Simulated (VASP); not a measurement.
Here is a VASP 6.6.1 calculation.

INCAR

```
SYSTEM = Mg7MnS8
  PREC = Accurate
  ENCUT = 520
  EDIFF = 1E-6
  ISMEAR = -1
  SIGMA = 0.05
  LREAL = .FALSE.
  LASPH = .TRUE.
  NELM = 200
  ALGO = Normal
  ISIF = 2
  LWAVE = .FALSE.
  LCHARG = .FALSE.
  ISPIN = 2
  MAGMOM = 0.5 0.5 0.5 0.5 0.5 0.5 0.5 0.5 0.5 0.5 0.5 0.5 0.5 0.5 0.5 0.5
  LORBIT = 11
  LMAXMIX = 4
  GGA = PS
  NBANDS = 56
  NELECT = 74.0
  GGA_COMPAT = .FALSE.
```

File KPOINTS:

```
Automatic mesh
0
Gamma
  2 2 2
  0.5 0.5 0.5
```

POSCAR

```
Mg7MnS8
1.0
    0.0000000000      5.1819800000      5.1819800000
    5.1819800000      0.0000000000      5.1819800000
    5.1819800000      5.1819800000      0.0000000000
S Mg Mn
8 7 1
Direct
    0.7569500000      0.2592630000      0.2466750000
    0.2662030000      0.7248400000      0.7638660000
    0.2576270000      0.7550540000      0.2653210000
    0.7613850000      0.2468340000      0.7661990000
    0.2242420000      0.2498860000      0.7707400000
    0.7499900000      0.7253560000      0.2652780000
    0.2687160000      0.2463440000      0.2481480000
    0.7585230000      0.7655640000      0.7390850000
    0.0054420000      0.9888740000      0.0108520000
    0.9812300000      0.9692220000      0.5243320000
    0.5073720000      0.4918030000      0.0015470000
    0.0220330000      0.5096760000      0.9965080000
    0.5112690000      0.0048190000      0.4835920000
    0.5018160000      0.9964110000      0.9847210000
    0.9963100000      0.4827150000      0.5107340000
    0.5084480000      0.4795360000      0.4857750000
```

Potentials or basis: VASP PAW PBE potentials, release 64 (S, Mg, Mn_pv).

The run is started by

```bash
$ cat potpaw_PBE.64/S/POTCAR potpaw_PBE.64/Mg/POTCAR potpaw_PBE.64/Mn_pv/POTCAR > POTCAR
$ mpirun -np 1 vasp_std > vasp.out
```

What does it give for the site moments?

S -0.01, -0.03, -0.02, -0.00, +0.00 (each value once); Mg +0.01, +0.00 (each value once); Mn +3.85 μB.

What does it give for the largest force?

2.572 eV/Å.

Estimate the net moment.

4.00 μB per cell.

Forces in eV/Å, atoms in the order of the input:
```
S    0.479  0.174 -0.170
S   -0.406 -0.573  0.883
S   -0.701  0.232 -0.417
S   -0.641 -0.788 -0.652
S   -0.581  0.245  1.212
S    0.163 -0.176 -0.111
S    0.084 -0.055 -0.467
S   -0.119 -0.043 -2.244
Mg  -0.303  0.010 -0.266
Mg   0.413  0.331  2.517
Mg   0.229  0.009  0.057
Mg  -0.075  0.076 -0.713
Mg   0.131  0.040 -0.467
Mg   0.647  0.288  0.218
Mg  -0.187 -0.053  0.437
Mn   0.868  0.282  0.183
```

Caveat: the k points lie up to 0.53 Å⁻¹ apart; the cell carries a net charge on a neutralising background, which shifts energy and pressure; the PAW data sets were made with another functional, which shifts forces and pressure a little.

Timing: the PBEsol single point behind this (16 atoms in its input) took 8.3 min of wall time on one MPI rank of AMD EPYC 9R45 (Zen 5). The host was shared with other jobs.
